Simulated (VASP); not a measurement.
Here is the system:

```
GaLa3
1.0
    5.66000     0.00000     0.00000
    0.00000     5.66000     0.00000
    0.00000     0.00000     5.66000
La Ga
3 1
Direct
  0.00000   0.50000   0.50000
  0.50000   0.00000   0.50000
  0.50000   0.50000   0.00000
  0.00000   0.00000   0.00000
```

Method: PBEsol GGA, VASP's PBE PAW potentials (set 64) (plane waves; VASP). Run with 300 eV cut-off, 4×4×4 Γ-centred mesh, Fermi-Dirac smearing of 0.10 eV, potentials La Ga_d.

At this cut-off the stress carries a Pulay error, which pulls relaxed volumes low. Energy and stress use the plane-wave basis of the starting cell.

Task: The ions, cell shape and volume are relaxed. Which structure does the run end with?

Result: 
```
GaLa3
1.0
    4.84442     0.00000     0.00000
    0.00000     4.84442     0.00000
    0.00000     0.00000     4.84442
La Ga
3 1
Direct
  0.00000   0.50000   0.50000
  0.50000   0.00000   0.50000
  0.50000   0.50000   0.00000
  0.00000   0.00000   0.00000
```
Space group Pm-3m (221), at a tolerance of 0.03 Å.

Task: How do energy and volume change from the first to the last step?

Result: The energy (σ→0) changes by -655.0 meV/atom and the volume by -37.3 %, in 5 ionic steps.

| step | E(σ→0) (eV) | max force (eV/Å) | pressure (GPa) | volume (Å³) |
|---|---|---|---|---|
| 1 | -17.8927 | 0.000 | -8.32 | 181.32 |
| 2 | -20.3334 | 0.000 | -3.94 | 126.27 |
| 3 | -20.5111 | 0.000 | -0.36 | 114.52 |
| 4 | -20.5128 | 0.000 | 0.10 | 113.39 |
| 5 | -20.5126 | 0.000 | -0.04 | 113.69 |

The structure comes from a measured La3Ga entry of the Crystallography Open Database, whose conditions weren't checked. Its lattice constant of 5.66 Å looks far too large for this compound (it exceeds that of fcc La, though Ga is the smaller atom), so the large contraction most likely reflects a faulty entry and isn't a measure of PBEsol's error. This run relaxes it. Symmetry was kept, so distortions that lower it aren't found. The k-mesh is coarse (spacing up to 0.32 per Å, 2π included), so the numbers may not be converged in it. The run is one of a series of settings (EDIFFG = -0.01, IBRION = 2, ISIF = 3, NSW = 50 against the base run), some of them coarse on purpose.
